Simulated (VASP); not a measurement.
Level of theory: PBEsol GGA, VASP's PBE PAW potentials (set 64) (plane waves; VASP). For the first row: Numerical set-up: 520 eV cut-off, 9×9×9 Γ-centred mesh, tetrahedra with Blöchl corrections, potentials Ta_pv Ru_pv C.

```csv
system,energy (eV/atom)
TaRu$_{3}$C (space group Pm-3m),-10.6395
Ta (bcc),-12.5464
Ru (hcp),-10.1731
C (graphite),-9.6457
```

The references are the elements' solids at the same level; no temperature or zero-point terms are added.   Without a dispersion term in the relaxation, distances and binding between the weakly bound layers, chains or molecules are unreliable, and so is what depends on them.

Q: What is the formation energy per atom of TaRu3C?

A: The references average (1×(-12.5464) + 3×(-10.1731) + 1×(-9.6457))/5 = -10.5423 eV, so the formation energy is -10.6395 − (-10.5423) = -0.097 eV/atom.
